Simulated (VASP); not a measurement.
Level of theory: PBE GGA, VASP's PBE PAW potentials (set 64) (plane waves; VASP).

VASP ran on this input.

POSCAR:
```
Ta(111) slab
1
    4.6946652018     0.0000000000    -0.0000000000
   -2.3473320979     4.0656990383    -0.0000000000
    0.0000000000    -0.0000000000    30.4219360974
Ta
16
Direct
  0.0000000000   0.0000000000   0.2637490000
  0.6666670000   0.3333330000   0.2952490000
  0.3333330000   0.6666670000   0.3267490000
  0.0000000000   0.0000000000   0.3582490000
  0.6666670000   0.3333330000   0.3897500000
  0.3333330000   0.6666670000   0.4212500000
  0.0000000000   0.0000000000   0.4527500000
  0.6666670000   0.3333330000   0.4842500000
  0.3333330000   0.6666670000   0.5157500000
  0.0000000000   0.0000000000   0.5472500000
  0.6666670000   0.3333330000   0.5787500000
  0.3333330000   0.6666670000   0.6102500000
  0.0000000000   0.0000000000   0.6417510000
  0.6666670000   0.3333330000   0.6732510000
  0.3333330000   0.6666670000   0.7047510000
  0.0000000000   0.0000000000   0.7362510000
```

KPOINTS:
```
Automatic mesh
0
Gamma
7 7 1
0 0 0
```

### INCAR
```
ISMEAR=1
EDIFFG=-0.03
LDIPOL=T
LMAXMIX=6   ! l cut-off of mixed one-centre charges
EDIFF=1E-5   ! SCF stop (eV)
NELMIN=4
DIPOL=0.5 0.5 0.5
LCHARG=F
LREAL=F
GGA=PE   ! PBE
ENCUT=400
ISIF=2   ! forces and stress, cell fixed
NSW=50   ! most ionic steps
NELM=100
SIGMA=0.1
IBRION=2
SYSTEM=Ta(111) slab
ALGO=Normal   ! blocked Davidson
LASPH=T   ! aspherical one-centre terms
PREC=Normal
IDIPOL=3
LWAVE=T
```

POTCAR, in this order: Ta_pv (PBE.64 set). Program: vasp_std.

The run wrote:

OSZICAR:
```
...
DAV:   4    -0.182469850547E+03    0.52500E-02   -0.10935E-02  2286   0.616E-01    0.137E-01
DAV:   5    -0.182469916676E+03   -0.66130E-04   -0.31054E-03  2120   0.293E-01    0.977E-02
DAV:   6    -0.182469692656E+03    0.22402E-03   -0.12663E-03  2088   0.205E-01    0.339E-02
DAV:   7    -0.182469689247E+03    0.34088E-05   -0.29288E-04  2208   0.872E-02    0.228E-02
DAV:   8    -0.182469684962E+03    0.42849E-05   -0.60900E-05  1616   0.412E-02
   8 F= -.18246968E+03 E0= -.18246911E+03  d E =-.149314E-01
       N       E                     dE             d eps       ncg     rms          rms(c)
DAV:   1    -0.182460751386E+03    0.89379E-02   -0.25316E+00  1680   0.620E+00    0.280E-01
DAV:   2    -0.182494670023E+03   -0.33919E-01   -0.18370E-01  1822   0.201E+00    0.710E-01
DAV:   3    -0.182475796970E+03    0.18873E-01   -0.52693E-02  2176   0.132E+00    0.207E-01
DAV:   4    -0.182474837068E+03    0.95990E-03   -0.55276E-03  2047   0.393E-01    0.108E-01
DAV:   5    -0.182474702671E+03    0.13440E-03   -0.14911E-03  2072   0.211E-01    0.651E-02
DAV:   6    -0.182474684583E+03    0.18088E-04   -0.32152E-04  2015   0.963E-02    0.259E-02
DAV:   7    -0.182474691259E+03   -0.66761E-05   -0.11136E-04  1800   0.548E-02    0.135E-02
DAV:   8    -0.182474692121E+03   -0.86195E-06   -0.36292E-05  1495   0.330E-02
   9 F= -.18247469E+03 E0= -.18247406E+03  d E =-.500716E-02
       N       E                     dE             d eps       ncg     rms          rms(c)
DAV:   1    -0.182451901703E+03    0.22790E-01   -0.47489E+00  1680   0.850E+00    0.385E-01
DAV:   2    -0.182517069163E+03   -0.65167E-01   -0.35002E-01  1822   0.277E+00    0.990E-01
DAV:   3    -0.182480053666E+03    0.37015E-01   -0.10446E-01  2160   0.182E+00    0.283E-01
DAV:   4    -0.182478336474E+03    0.17172E-02   -0.10840E-02  2007   0.542E-01    0.150E-01
DAV:   5    -0.182478057182E+03    0.27929E-03   -0.27698E-03  2040   0.289E-01    0.887E-02
DAV:   6    -0.182478027420E+03    0.29762E-04   -0.57362E-04  1983   0.125E-01    0.366E-02
DAV:   7    -0.182478033166E+03   -0.57462E-05   -0.21207E-04  2016   0.758E-02    0.188E-02
DAV:   8    -0.182478029828E+03    0.33385E-05   -0.73353E-05  1695   0.456E-02
  10 F= -.18247803E+03 E0= -.18247728E+03  d E =-.834487E-02
       N       E                     dE             d eps       ncg     rms          rms(c)
DAV:   1    -0.182475707249E+03    0.23259E-02   -0.45974E-01  1680   0.265E+00    0.120E-01
DAV:   2    -0.182482166140E+03   -0.64589E-02   -0.34307E-02  1830   0.870E-01    0.313E-01
DAV:   3    -0.182478432682E+03    0.37335E-02   -0.10327E-02  2176   0.591E-01    0.871E-02
DAV:   4    -0.182478275386E+03    0.15730E-03   -0.10124E-03  2031   0.166E-01    0.459E-02
DAV:   5    -0.182478253537E+03    0.21849E-04   -0.27166E-04  2080   0.894E-02    0.280E-02
DAV:   6    -0.182478252152E+03    0.13852E-05   -0.60063E-05  1623   0.424E-02
  11 F= -.18247825E+03 E0= -.18247747E+03  d E =-.856719E-02
       N       E                     dE             d eps       ncg     rms          rms(c)
DAV:   1    -0.182468033143E+03    0.10220E-01   -0.27251E+00  1680   0.647E+00    0.303E-01
DAV:   2    -0.182516737246E+03   -0.48704E-01   -0.20366E-01  1864   0.230E+00    0.907E-01
DAV:   3    -0.182482921010E+03    0.33816E-01   -0.81068E-02  2159   0.166E+00    0.220E-01
DAV:   4    -0.182482061890E+03    0.85912E-03   -0.60726E-03  1959   0.320E-01    0.929E-02
DAV:   5    -0.182482024156E+03    0.37734E-04   -0.10269E-03  2128   0.140E-01    0.582E-02
DAV:   6    -0.182482029292E+03   -0.51363E-05   -0.42531E-04  2104   0.115E-01    0.324E-02
DAV:   7    -0.182482010710E+03    0.18581E-04   -0.21319E-04  1831   0.859E-02    0.176E-02
DAV:   8    -0.182482006930E+03    0.37802E-05   -0.45299E-05  1624   0.377E-02
  12 F= -.18248201E+03 E0= -.18248151E+03  d E =-.375478E-02
       N       E                     dE             d eps       ncg     rms          rms(c)
DAV:   1    -0.182451260578E+03    0.30750E-01   -0.65870E+00  1680   0.101E+01    0.473E-01
DAV:   2    -0.182569942165E+03   -0.11868E+00   -0.50063E-01  1864   0.358E+00    0.142E+00
DAV:   3    -0.182487194630E+03    0.82748E-01   -0.19672E-01  2144   0.254E+00    0.343E-01
DAV:   4    -0.182485224100E+03    0.19705E-02   -0.15234E-02  1927   0.497E-01    0.148E-01
DAV:   5    -0.182485106075E+03    0.11803E-03   -0.26203E-03  2112   0.228E-01    0.932E-02
DAV:   6    -0.182485096329E+03    0.97460E-05   -0.10858E-03  2104   0.186E-01    0.509E-02
DAV:   7    -0.182485053030E+03    0.43299E-04   -0.50725E-04  2128   0.132E-01    0.282E-02
DAV:   8    -0.182485043314E+03    0.97157E-05   -0.10661E-04  1720   0.573E-02    0.157E-02
DAV:   9    -0.182485040220E+03    0.30945E-05   -0.18399E-05  1247   0.247E-02
  13 F= -.18248504E+03 E0= -.18248496E+03  d E =-.678807E-02
       N       E                     dE             d eps       ncg     rms          rms(c)
DAV:   1    -0.182482120675E+03    0.29226E-02   -0.61067E-01  1680   0.307E+00    0.144E-01
DAV:   2    -0.182493073979E+03   -0.10953E-01   -0.46314E-02  1864   0.109E+00    0.430E-01
DAV:   3    -0.182485471990E+03    0.76020E-02   -0.18508E-02  2159   0.805E-01    0.105E-01
DAV:   4    -0.182485281433E+03    0.19056E-03   -0.13245E-03  1951   0.149E-01    0.439E-02
DAV:   5    -0.182485273781E+03    0.76523E-05   -0.22483E-04  2128   0.638E-02    0.273E-02
DAV:   6    -0.182485277264E+03   -0.34833E-05   -0.96495E-05  1775   0.548E-02
  14 F= -.18248528E+03 E0= -.18248531E+03  d E =-.702511E-02
       N       E                     dE             d eps       ncg     rms          rms(c)
DAV:   1    -0.182480397754E+03    0.48760E-02   -0.12296E+00  1680   0.424E+00    0.210E-01
DAV:   2    -0.182500475136E+03   -0.20077E-01   -0.91650E-02  1920   0.146E+00    0.578E-01
DAV:   3    -0.182487132015E+03    0.13343E-01   -0.35497E-02  2087   0.108E+00    0.163E-01
DAV:   4    -0.182486747425E+03    0.38459E-03   -0.32546E-03  1958   0.263E-01    0.799E-02
DAV:   5    -0.182486679194E+03    0.68231E-04   -0.77756E-04  2048   0.143E-01    0.460E-02
DAV:   6    -0.182486669869E+03    0.93254E-05   -0.29887E-04  2015   0.991E-02    0.277E-02
DAV:   7    -0.182486657102E+03    0.12767E-04   -0.11395E-04  1704   0.588E-02    0.119E-02
DAV:   8    -0.182486657444E+03   -0.34259E-06   -0.18658E-05  1205   0.227E-02
  15 F= -.18248666E+03 E0= -.18248687E+03  d E =-.138018E-02
       N       E                     dE             d eps       ncg     rms          rms(c)
DAV:   1    -0.182485910850E+03    0.74625E-03   -0.17025E-01  1682   0.158E+00    0.783E-02
DAV:   2    -0.182488819113E+03   -0.29083E-02   -0.13002E-02  1928   0.551E-01    0.221E-01
DAV:   3    -0.182486839742E+03    0.19794E-02   -0.52621E-03  2103   0.418E-01    0.597E-02
DAV:   4    -0.182486792519E+03    0.47223E-04   -0.43783E-04  1959   0.965E-02    0.298E-02
DAV:   5    -0.182486782446E+03    0.10073E-04   -0.10658E-04  1664   0.537E-02    0.171E-02
DAV:   6    -0.182486781051E+03    0.13948E-05   -0.37942E-05  1552   0.367E-02
  16 F= -.18248678E+03 E0= -.18248706E+03  d E =-.150379E-02
       N       E                     dE             d eps       ncg     rms          rms(c)
DAV:   1    -0.182483470511E+03    0.33119E-02   -0.66188E-01  1680   0.317E+00    0.136E-01
DAV:   2    -0.182487381041E+03   -0.39105E-02   -0.41512E-02  1790   0.849E-01    0.110E-01
DAV:   3    -0.182488637654E+03   -0.12566E-02   -0.62447E-03  2296   0.411E-01    0.184E-01
DAV:   4    -0.182487231955E+03    0.14057E-02   -0.32118E-03  2320   0.296E-01    0.495E-02
DAV:   5    -0.182487246772E+03   -0.14817E-04   -0.42139E-04  2120   0.104E-01    0.328E-02
DAV:   6    -0.182487223109E+03    0.23663E-04   -0.18529E-04  1960   0.829E-02    0.139E-02
DAV:   7    -0.182487221098E+03    0.20103E-05   -0.34446E-05  1512   0.286E-02
  17 F= -.18248722E+03 E0= -.18248763E+03  d E =-.440047E-03
```

**OUTCAR**
```
------------------------ aborting loop because EDIFF is reached ----------------------------------------
  FORCE on cell =-STRESS in cart. coord.  units (eV):
  Direction    XX          YY          ZZ          XY          YZ          ZX
  --------------------------------------------------------------------------------------
  Total       -2.7503949     -2.7503946     -0.0051011     -0.0000003      0.0000000      0.0000000
  in kB       -7.5889019     -7.5889009     -0.0140749     -0.0000009      0.0000000      0.0000000
  external PRESSURE =      -5.0639592 kB  Pullay stress =       0.0000000 kB
  volume of cell :      580.67
      direct lattice vectors                 reciprocal lattice vectors
     4.694665202  0.000000000  0.000000000     0.213007735  0.122980055  0.000000000
    -2.347332098  4.065699038  0.000000000     0.000000000  0.245960163  0.000000000
     0.000000000  0.000000000 30.421936097     0.000000000  0.000000000  0.032871018
 POSITION                                       TOTAL-FORCE (eV/Angst)
 -----------------------------------------------------------------------------------
     -0.00000      0.00000      8.32757        -0.000000     -0.000000     -0.019666
      2.34734      1.35523      9.07571        -0.000000     -0.000000     -0.007351
     -0.00000      2.71047      9.84369         0.000000      0.000000      0.005812
     -0.00000      0.00000     10.95211        -0.000000      0.000000      0.013865
      2.34734      1.35523     11.86489         0.000000      0.000000      0.001295
     -0.00000      2.71047     12.78837         0.000000      0.000000      0.001773
      0.00000      0.00000     13.78069        -0.000000      0.000000      0.007021
      2.34734      1.35523     14.72162         0.000000     -0.000000      0.000416
     -0.00000      2.71047     15.70032        -0.000000      0.000000     -0.000416
     -0.00000      0.00000     16.64125        -0.000000      0.000000     -0.007021
      2.34734      1.35523     17.63357        -0.000000      0.000000     -0.001773
     -0.00000      2.71047     18.55705         0.000000      0.000000     -0.001295
     -2.34733      4.06570     19.46983        -0.000000     -0.000000     -0.013865
      2.34734      1.35523     20.57825         0.000000     -0.000000     -0.005812
     -0.00000      2.71047     21.34623         0.000000      0.000000      0.007351
     -0.00000      0.00000     22.09436        -0.000000      0.000000      0.019666
 -----------------------------------------------------------------------------------
    total drift:                                0.000000     -0.000000      0.000000
  FREE ENERGIE OF THE ION-ELECTRON SYSTEM (eV)
  ---------------------------------------------------
  free  energy   TOTEN  =      -182.4872210983 eV

  energy  without entropy=     -182.4884530356  energy(sigma->0) =     -182.48763174

 reached required accuracy - stopping structural energy minimisation
```
(Selected blocks of OUTCAR.)

**CONTCAR**
```
Ta(111) slab
   1.00000000000000
     4.6946652018000004    0.0000000000000000    0.0000000000000000
    -2.3473320978999999    4.0656990383000000    0.0000000000000000
     0.0000000000000000    0.0000000000000000   30.4219360973999997
  Ta
    16
Direct
     0.0000000000000000    0.0000000000000000    0.2737358102958246
     0.6666669999999968    0.3333330000000032    0.2983276655694546
     0.3333330000000032    0.6666669999999968    0.3235719718059579
     0.0000000000000000    0.0000000000000000    0.3600069682972279
     0.6666669999999968    0.3333330000000032    0.3900110066244835
     0.3333330000000032    0.6666669999999968    0.4203667193467922
     0.0000000000000000    0.0000000000000000    0.4529853018919541
     0.6666669999999968    0.3333330000000032    0.4839145594784681
     0.3333330000000032    0.6666669999999968    0.5160854405215317
     0.0000000000000000    0.0000000000000000    0.5470146981080456
     0.6666669999999968    0.3333330000000032    0.5796332806532077
     0.3333330000000032    0.6666669999999968    0.6099889933755164
     0.0000000000000000    1.0000000000000000    0.6399930317027719
     0.6666669999999968    0.3333330000000032    0.6764280281940421
     0.3333330000000032    0.6666669999999968    0.7016723344305456
     0.0000000000000000    0.0000000000000000    0.7262641897041752
```

**OUTCAR**
```
 val. band max:        0.8801270899   @ k =   0.2857  -0.0000   0.0000

 cond. band min:       0.9022448180   @ k =   0.1429  -0.0000   0.0000


 Fermi energy:         0.8923673909

 k-point     1 :       0.0000    0.0000    0.0000
  band No.  band energies     occupation
      1     -33.5796      2.00000
      2     -33.5758      2.00000
      3     -33.3599      2.00000
      4     -33.3599      2.00000
      5     -33.3599      2.00000
      6     -33.3599      2.00000
      7     -33.2191      2.00000
      8     -33.2190      2.00000
      9     -33.2188      2.00000
     10     -33.2188      2.00000
     11     -33.1574      2.00000
     12     -33.1190      2.00000
     13     -33.0448      2.00000
     14     -33.0448      2.00000
     15     -33.0316      2.00000
     16     -33.0304      2.00000
     17     -33.0304      2.00000
     18     -33.0125      2.00000
     19     -33.0125      2.00000
     20     -32.9648      2.00000
     21     -32.9331      2.00000
     22     -32.9331      2.00000
     23     -32.9256      2.00000
     24     -32.8892      2.00000
     25     -32.8500      2.00000
     26     -32.8500      2.00000
     27     -32.8078      2.00000
     28     -32.7322      2.00000
     29     -32.7322      2.00000
     30     -32.6778      2.00000
     31     -32.6628      2.00000
     32     -32.5928      2.00000
     33     -32.5365      2.00000
     34     -32.5365      2.00000
     35     -32.4608      2.00000
     36     -32.4608      2.00000
     37     -32.4335      2.00000
     38     -32.4335      2.00000
     39     -32.4035      2.00000
     40     -32.3533      2.00000
     41     -32.3431      2.00000
     42     -32.3431      2.00000
     43     -32.3276      2.00000
     44     -32.2687      2.00000
     45     -32.2687      2.00000
     46     -32.2422      2.00000
     47     -32.2422      2.00000
     48     -32.2362      2.00000
     49      -6.7860      2.00000
     50      -6.2685      2.00000
     51      -5.3921      2.00000
...
```

Unless said otherwise, spin-orbit coupling is left out, though it shifts the bands of the heavy elements here.

The cell is a thin slab with vacuum, built from Ta (bcc): (111) face.
